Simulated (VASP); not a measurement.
# SrCd (Pm-3m) in VASP: notebook

Runs on SrCd. Level: r2SCAN. Tasks: relaxation of cell and atoms.

All numbers are computed with VASP 6.6.1; they aren't measurements. Logs are shortened: lines on timing, memory, paths and dates and some standing lists are left out, and cuts for length are marked.

**1. The cell of the first run**

The structure is cubic, space group Pm-3m (No. 221). Conventional cell: a = 4.000 Å, b = 4.000 Å, c = 4.000 Å, α = 90.00°, β = 90.00°, γ = 90.00°. Sr (site symmetry m-3m) has 8 Cd at 3.46 Å and 6 Sr at 4.00 Å within 4.6 Å. Within 4.6 Å of Cd (site symmetry m-3m) lie 8 Sr at 3.46 Å and 6 Cd at 4.00 Å.

**2. Relaxation of cell and atoms, r2SCAN**

The input, POSCAR:

```
SrCd
1.0
    4.0000000000      0.0000000000      0.0000000000
    0.0000000000      4.0000000000      0.0000000000
    0.0000000000      0.0000000000      4.0000000000
Sr Cd
1 1
Direct
    0.0000000000      0.0000000000      0.0000000000
    0.5000000000      0.5000000000      0.5000000000
```

The input, INCAR.step1:

```
PREC = Accurate
ENCUT = 600
ISMEAR = -1
SIGMA = 0.05
LREAL = F
LASPH = T
NELM = 100
GGA = PE
ALGO = Normal
EDIFF = 1E-4
LWAVE = T
LCHARG = F
```

The input, INCAR.step2:

```
PREC = Accurate
ENCUT = 600
EDIFF = 1E-7
ISMEAR = -1
SIGMA = 0.05
LREAL = F
LASPH = T
NELM = 100
ALGO = Normal
ISIF = 3
LWAVE = F
LCHARG = F
METAGGA = R2SCAN
LMIXTAU = T
IBRION = 2
NSW = 80
EDIFFG = -0.03
ISTART = 1
```

The input, KPOINTS:

```
regular mesh
0
Gamma
  7 7 7
```

Potentials or basis: VASP PAW PBE potentials, release 64 (Sr_sv, Cd).

Started as:

```bash
$ cat potpaw_PBE.64/Sr_sv/POTCAR potpaw_PBE.64/Cd/POTCAR > POTCAR
$ cp INCAR.step1 INCAR
$ mpirun -np 1 vasp_std > vasp.out
$ cp INCAR.step2 INCAR
$ mpirun -np 1 vasp_std > vasp.out
```

OUTCAR:

```text
PREC = Accurate
   ENCUT = 600
   EDIFF = 1E-7
   ISMEAR = -1
   LREAL = F
   LASPH = T
   NELM = 100
   ISIF = 3
   METAGGA = R2SCAN
   IBRION = 2
   NSW = 80
   EDIFFG = -0.03
   ISTART = 1

 ion  position               nearest neighbor table
   1  0.000  0.000  0.000-   2 3.46   2 3.46   2 3.46   2 3.46   2 3.46   2 3.46   2 3.46   2 3.46

   2  0.500  0.500  0.500-   1 3.46   1 3.46   1 3.46   1 3.46   1 3.46   1 3.46   1 3.46   1 3.46

  LATTYP: Found a simple cubic cell.
 ALAT       =     4.0000000000

  Lattice vectors:

 A1 = (   4.0000000000,   0.0000000000,   0.0000000000)
 A2 = (   0.0000000000,   4.0000000000,   0.0000000000)
 A3 = (   0.0000000000,   0.0000000000,   4.0000000000)

Analysis of symmetry for initial positions (statically):
=====================================================================
 Subroutine PRICEL returns:
 Original cell was already a primitive cell.

 Routine SETGRP: Setting up the symmetry group for a
 simple cubic supercell.

 Subroutine GETGRP returns: Found 48 space group operations
 (whereof 48 operations were pure point group operations)
 out of a pool of 48 trial point group operations.

The static configuration has the point symmetry O_h .

Analysis of symmetry for dynamics (positions and initial velocities):
=====================================================================
 Subroutine PRICEL returns:
 Original cell was already a primitive cell.

 Routine SETGRP: Setting up the symmetry group for a
 simple cubic supercell.

 Subroutine GETGRP returns: Found 48 space group operations
 (whereof 48 operations were pure point group operations)
 out of a pool of 48 trial point group operations.

The dynamic configuration has the point symmetry O_h .

 Subroutine INISYM returns: Found 48 space group operations
 (whereof 48 operations are pure point group operations),
 and found     1 'primitive' translations

----------------------------------------------------------------------------------------

                                     Primitive cell

  volume of cell :      64.0000

  direct lattice vectors                    reciprocal lattice vectors
     4.000000000  0.000000000  0.000000000     0.250000000  0.000000000  0.000000000
     0.000000000  4.000000000  0.000000000     0.000000000  0.250000000  0.000000000
     0.000000000  0.000000000  4.000000000     0.000000000  0.000000000  0.250000000

  length of vectors
     4.000000000  4.000000000  4.000000000     0.250000000  0.250000000  0.250000000

  position of ions in fractional coordinates (direct lattice)
[... 70 lines left out ...]
   LSORBIT =      F    spin-orbit coupling
   LASPH  =      T    aspherical Exc in radial PAW
   ENCUT  =  600.0 eV  44.10 Ry    6.64 a.u.   7.99  7.99  7.99*2*pi/ulx,y,z
   NELM   =    100;   NELMIN=  2; NELMDL=  0     # of ELM steps
   EDIFF  = 0.1E-06   stopping-criterion for ELM
   LREAL  =      F    real-space projection
   EDIFFG = -.3E-01   stopping-criterion for IOM
   NSW    =     80    number of steps for IOM
   IBRION =      2    ionic relax: 0-MD 1-quasi-New 2-CG
   NFREE  =      1    steps in history (QN), initial steepest desc. (CG)
   ISIF   =      3    stress and relaxation
   ISYM   =      2    0-nonsym 1-usesym 2-fastsym
   POTIM  = 0.5000    time-step for ionic-motion
   TEBEG  =    0.0;   TEEND  =   0.0 temperature during run
   PSTRESS=    0.0 pullay stress
   NELECT =      22.0000    total number of electrons
   NUPDOWN=      -1.0000    fix difference up-down
   EMIN   =  10.00;   EMAX   =-10.00  energy-range for DOS
   EFERMI =   0.00;   METHOD = LEGACY
   ISMEAR =    -1;   SIGMA  =   0.05  broadening in eV -4-tet -1-fermi 0-gaus
   EFERMI_NEDOS =   21; number of points for ismear=-14 and -15
   IALGO  =     38    algorithm
   IMIX   =      4    mixing-type and parameters
     AMIX     =   0.40;   BMIX     =  1.00
     AMIX_MAG =   1.60;   BMIX_MAG =  1.00
  volume/ion in A,a.u.               =      32.00       215.95
  Fermi-wavevector in a.u.,A,eV,Ry     =   1.146804  2.167145 17.893819  1.315159
  Thomas-Fermi vector in A             =   2.283486
   LORBIT       =      0    0 simple, 1 ext, 2 COOP (PROOUT), +10 PAW based schemes
   METAGGA = R2SCAN    functional components
   LHFCALC =     F    Hartree Fock is set to
   AEXX    =    0.0000 exact exchange contribution
   IVDW    =     0    specifies the selected vdW correction
   LEPSILON=     F    determine dielectric tensor
   LRPA    =     F    only Hartree local field effects (RPA)
 conjugate gradient relaxation of ions
 non-spin polarized calculation
  energy-cutoff  :      600.00
  volume of cell :       64.00
 maximum number of plane-waves:      2164
 NGX is ok and might be reduce to    32
   NGX = 15   NGY = 15   NGZ = 15

--------------------------------------- Ionic step        1  -------------------------------------------

 number of electron      22.0000010 magnetization

 Free energy of the ion-electron system (eV)
  ---------------------------------------------------
  ext. energy  EPLUGINS =         0.00000000
  ---------------------------------------------------
  free energy    TOTEN  =       -35.88126729 eV

  energy without entropy =      -35.87087863  energy(sigma->0) =      -35.87607296

------------------------ aborting loop because EDIFF is reached ----------------------------------------

  FORCE on cell =-STRESS in cart. coord.  units (eV):
  Direction    XX          YY          ZZ          XY          YZ          ZX
  --------------------------------------------------------------------------------------
  -------------------------------------------------------------------------------------
  Total        0.4642285      0.4642285      0.4642285      0.0000000      0.0000000      0.0000000
  in kB       11.6215062     11.6215062     11.6215062      0.0000000      0.0000000      0.0000000
  external PRESSURE =      11.6215062 kB  Pullay stress =       0.0000000 kB
[... 59 lines left out ...]
--------------------------------------- Ionic step        3  -------------------------------------------

 number of electron      21.9999991 magnetization

 Free energy of the ion-electron system (eV)
  ---------------------------------------------------
  ext. energy  EPLUGINS =         0.00000000
  ---------------------------------------------------
  free energy    TOTEN  =       -35.89020106 eV

  energy without entropy =      -35.88027748  energy(sigma->0) =      -35.88523927

 E-fermi :   2.0724     XC(G=0):  -9.5640

 val. band max:        2.0507710488   @ k =   0.4286   0.4286   0.0000
 cond. band min:       2.2198571889   @ k =   0.2857   0.2857   0.1429
 fundamental gap:      0.1690861401
 Fermi energy:         2.0723973568

 k-point     1 :       0.0000    0.0000    0.0000
  band No.  band energies     occupation
      1     -35.2053      2.00000
      2     -16.5263      2.00000
      3     -16.5263      2.00000
      4     -16.5263      2.00000
      5      -6.8802      2.00000
      6      -6.8802      2.00000
      7      -6.7329      2.00000
      8      -6.7329      2.00000
      9      -6.7329      2.00000
     10      -3.8681      2.00000
     11       3.7108      0.00000
     12       3.7108      0.00000
     13       6.2261      0.00000
     14       6.2261      0.00000
[... 370 lines left out ...]
  FREE ENERGIE OF THE ION-ELECTRON SYSTEM (eV)
  ---------------------------------------------------
  free  energy   TOTEN  =       -35.8902010634 eV

  energy  without entropy=      -35.8802774815  energy(sigma->0) =      -35.88523927

 reached required accuracy - stopping structural energy minimisation
```

OUTCAR.step1:

```text
PREC = Accurate
   ENCUT = 600
   ISMEAR = -1
   LREAL = F
   LASPH = T
   NELM = 100
[... 573 lines left out ...]
 -----------------------------------------------------------------------------------
      0.00000      0.00000      0.00000         0.000000      0.000000      0.000000
      2.00000      2.00000      2.00000         0.000000      0.000000      0.000000
 -----------------------------------------------------------------------------------
    total drift:                                0.000000      0.000000     -0.000000

  FREE ENERGIE OF THE ION-ELECTRON SYSTEM (eV)
  ---------------------------------------------------
  free  energy   TOTEN  =        -3.0334309035 eV

  energy  without entropy=       -3.0213685235  energy(sigma->0) =       -3.02739971
```

OSZICAR.step1:

```text
N       E                     dE             d eps       ncg     rms          rms(c)
DAV:   1     0.144665534095E+03    0.14467E+03   -0.12303E+04   600   0.155E+03
DAV:   2     0.229799650346E+01   -0.14237E+03   -0.13956E+03   684   0.328E+02
DAV:   3    -0.299831027797E+01   -0.52963E+01   -0.52629E+01   865   0.617E+01
DAV:   4    -0.315920324820E+01   -0.16089E+00   -0.16087E+00   801   0.680E+00
DAV:   5    -0.316091730282E+01   -0.17141E-02   -0.17140E-02   838   0.689E-01    0.170E+01
DAV:   6    -0.303662243584E+01    0.12429E+00   -0.49580E-01   719   0.632E+00    0.893E+00
DAV:   7    -0.303374439024E+01    0.28780E-02   -0.51759E-02   740   0.188E+00    0.157E+00
DAV:   8    -0.303339665572E+01    0.34773E-03   -0.65025E-03   866   0.864E-01    0.193E-01
DAV:   9    -0.303343090351E+01   -0.34248E-04   -0.59200E-04   762   0.174E-01
   1 F= -.30334309E+01 E0= -.30273997E+01  d E =-.120624E-01
```

Run time: 1.9 min. Hardware: 1 thread of Intel Xeon 6975P-C (Granite Rapids), shared host; peak memory 0.2 GiB.

Results:

```yaml
Free_energy: -35.8902 eV
Relaxed_volume: 33.29 Å³/atom
Relaxed_cell: a = 4.053 Å, b = 4.053 Å, c = 4.053 Å, α = 90.00°, β = 90.00°, γ = 90.00°
Space_group_after_relaxing_to_0.1_Å: Pm-3m (No. 221)
Energy_gained_by_relaxing: 4.5 meV/atom
Ionic_steps: 3
Pressure_after_relaxing: 0.0 GPa
Band_gap_on_the_k_mesh: zero (bands 11 and 12 overlap by 2.24 eV)
```

The path:
```
step  energy change (eV)  largest force (eV/Å)  pressure (GPa)  volume (Å³)
   1              0.0000                0.0000            1.16        64.00
   2             -0.0087                0.0000            0.16        66.17
   3             -0.0089                0.0000            0.00        66.58
```

Final structure:
```yaml
crystal:
  lattice:
    - [4.05297, 0.00000, 0.00000]
    - [0.00000, 4.05297, 0.00000]
    - [0.00000, 0.00000, 4.05297]
  atoms:
    - { symbol: Sr, position: [0.00000, 0.00000, 0.00000] }
    - { symbol: Cd, position: [0.50000, 0.50000, 0.50000] }
```

Levels at points of the mesh, in eV from the Fermi level:
| k point | band 8 | band 9 | band 10 | band 11 | band 12 | band 13 | band 14 | band 15 |
| --- | --- | --- | --- | --- | --- | --- | --- | --- |
| (0.00, 0.00, 0.00) | -8.81 | -8.81 | -5.94 | 1.64 | 1.64 | 4.15 | 4.15 | 4.15 |

Caveat: the PAW data sets were made with another functional, which shifts forces and pressure a little.

**3. Relaxation of cell and atoms, r2SCAN, target pressure 20 GPa, at which the enthalpy is minimised**

POSCAR is that of step 2.

The input, INCAR.step1:

```
  ALGO = Normal
  EDIFF = 1E-4
  ENCUT = 600
  GGA = PE
  ISMEAR = -1
  LASPH = T
  LCHARG = F
  LREAL = F
  LWAVE = T
  NELM = 60
  PREC = Accurate
  SIGMA = 0.05
```

The input, INCAR.step2:

```
  ALGO = Normal
  EDIFF = 1E-6
  EDIFFG = -0.03
  ENCUT = 600
  IBRION = 2
  ISIF = 3
  ISMEAR = -1
  ISTART = 1
  LASPH = T
  LCHARG = F
  LMIXTAU = T
  LREAL = F
  LWAVE = F
  METAGGA = R2SCAN
  NELM = 60
  NSW = 80
  PREC = Accurate
  PSTRESS = 200.0
  SIGMA = 0.05
```

The input, KPOINTS:

```
k-points
0
Gamma
  7 7 7
```

Potentials or basis: VASP PAW PBE potentials, release 64 (Sr_sv, Cd).

Started as:

```bash
$ cat potpaw_PBE.64/Sr_sv/POTCAR potpaw_PBE.64/Cd/POTCAR > POTCAR
$ cp INCAR.step1 INCAR
$ mpirun -np 1 vasp_std > vasp.out
$ cp INCAR.step2 INCAR
$ mpirun -np 1 vasp_std > vasp.out
```

Wall time 4.3 min (1 thread of Intel Xeon 6975P-C (Granite Rapids), shared host); peak memory 0.21 GiB.

The run converged. Its results:

- Free energy: -34.9828 eV
- Relaxed volume: 23.34 Å³/atom
- Relaxed cell: a = 3.601 Å, b = 3.601 Å, c = 3.601 Å, α = 90.00°, β = 90.00°, γ = 90.00°
- Space group after relaxing (to 0.1 Å): Pm-3m (No. 221)
- Energy change on relaxing (the run minimises the enthalpy): +449.2 meV/atom
- Ionic steps: 7
- Pressure after relaxing: 20.0 GPa
- Band gap on the k mesh: zero (bands 11 and 12 overlap by 2.93 eV)

The path:
```tsv
step	energy change (eV)	largest force (eV/Å)	pressure (GPa)	volume (Å³)
1	0.0000	0.0000	1.16	64.00
2	3.7092	0.0000	67.10	35.09
3	0.8070	0.0000	18.40	47.44
4	0.8776	0.0000	19.63	46.84
5	0.9159	0.0000	20.30	46.54
6	0.8828	0.0000	19.72	46.80
7	0.8984	0.0000	20.00	46.68
```

Final structure:
```cif
data_structure
_symmetry_space_group_name_H-M 'P 1'
_symmetry_Int_Tables_number 1
_cell_length_a 3.6005
_cell_length_b 3.6005
_cell_length_c 3.6005
_cell_angle_alpha 90.000
_cell_angle_beta 90.000
_cell_angle_gamma 90.000
_cell_volume 46.68
loop_
_atom_site_label
_atom_site_type_symbol
_atom_site_fract_x
_atom_site_fract_y
_atom_site_fract_z
_atom_site_occupancy
Sr1 Sr 0.00000 0.00000 0.00000 1
Cd1 Cd 0.50000 0.50000 0.50000 1
```

Levels at points of the mesh, in eV from the Fermi level:
```csv
k point,band 9,band 10,band 11,band 12,band 13,band 14
"(0.00, 0.00, 0.00)",-9.34,-7.12,1.51,1.51,5.67,5.67
```

Caveat: the cell is relaxed towards a set pressure, so the run minimises the enthalpy, not the energy; the volume moved by over 15 % at a fixed basis, so the end points are rough; the PAW data sets were made with another functional, which shifts forces and pressure a little.

**4. Relaxation of cell and atoms, r2SCAN, target pressure 40 GPa, at which the enthalpy is minimised**

POSCAR is that of step 3.

The input, INCAR.step1:

```
SYSTEM = SrCd
PREC = Accurate
ENCUT = 600
ISMEAR = -1
SIGMA = 0.05
LREAL = .False.
LASPH = .True.
NELM = 60
GGA = PE
ALGO = Normal
EDIFF = 1E-4
LWAVE = .True.
LCHARG = .False.
```

The input, INCAR.step2:

```
SYSTEM = SrCd
PREC = Accurate
ENCUT = 600
EDIFF = 1E-6
ISMEAR = -1
SIGMA = 0.05
LREAL = .False.
LASPH = .True.
NELM = 60
ALGO = Normal
ISIF = 3
LWAVE = .False.
LCHARG = .False.
METAGGA = R2SCAN
LMIXTAU = .True.
IBRION = 2
NSW = 80
EDIFFG = -0.03
PSTRESS = 400.0
ISTART = 1
```

The input, KPOINTS:

```
regular mesh
0
Gamma
  7 7 7
  0 0 0
```

Started as:

```bash
$ cat potpaw_PBE.64/Sr_sv/POTCAR potpaw_PBE.64/Cd/POTCAR > POTCAR
$ cp INCAR.step1 INCAR
$ mpirun -np 1 vasp_std > vasp.out
$ cp INCAR.step2 INCAR
$ mpirun -np 1 vasp_std > vasp.out
```

It took 5 min on 1 thread of Intel Xeon 6975P-C (Granite Rapids), shared host; peak memory 0.22 GiB.

The run converged. Its results:

```
Free energy                                                : -33.7813 eV
Relaxed volume                                             : 20.01 Å³/atom
Relaxed cell                                               : a = 3.421 Å, b = 3.421 Å, c = 3.421 Å, α = 90.00°, β = 90.00°, γ = 90.00°
Space group after relaxing (to 0.1 Å)                      : Pm-3m (No. 221)
Energy change on relaxing (the run minimises the enthalpy) : +1050.0 meV/atom
Ionic steps                                                : 9
Pressure after relaxing                                    : 40.0 GPa
Band gap on the k mesh                                     : zero (bands 11 and 12 overlap by 3.27 eV)
```

The path:
```tsv
step	energy change (eV)	largest force (eV/Å)	pressure (GPa)	volume (Å³)
1	0.0000	0.0000	1.16	64.00
2	38.4954	0.0000	931.37	15.68
3	0.2890	0.0000	8.87	53.75
4	0.7278	0.0000	17.00	48.16
5	2.3649	0.0000	44.37	39.02
6	2.0660	0.0000	39.47	40.17
7	2.1674	0.0000	41.11	39.76
8	1.9937	0.0000	38.25	40.46
9	2.1000	0.0000	40.01	40.03
```

Final structure:
```
Sr Cd
1.0
     3.42075    0.00000    0.00000
     0.00000    3.42075    0.00000
     0.00000    0.00000    3.42075
Sr Cd
1 1
Direct
  0.00000 0.00000 0.00000
  0.50000 0.50000 0.50000
```

Levels at points of the mesh, in eV from the Fermi level:
```tsv
k point	band 9	band 10	band 11	band 12	band 13	band 14
(0.00, 0.00, 0.00)	-9.77	-7.69	1.30	1.30	6.50	6.50
```

Caveat: the cell is relaxed towards a set pressure, so the run minimises the enthalpy, not the energy; the volume moved by over 15 % at a fixed basis, so the end points are rough; the PAW data sets were made with another functional, which shifts forces and pressure a little.

**5. Overview**

```tsv
cell	gap on the mesh (eV)	pressure (GPa)
relaxed	none	0.0
relaxed to 20 GPa	none	20.0
relaxed to 40 GPa	none	40.0
```

Alike in all rows: task relaxation of cell and atoms; level r2SCAN; potentials or basis VASP PAW PBE potentials, release 64 (Sr_sv, Cd); no spin polarisation; k mesh 7 × 7 × 7; cutoff (eV) 600; smearing fermi-dirac 0.05 eV.

Caveats: the PAW data sets were made with another functional, which shifts forces and pressure a little; the cell is relaxed towards a set pressure, so the run minimises the enthalpy, not the energy (at least some runs); the volume moved by over 15 % at a fixed basis, so the end points are rough (at least some runs).

Total energies depend on the potentials used, so only differences within one code and one set of settings carry meaning.

The gap in the log of VASP goes by the Fermi energy; the results here count the filled bands.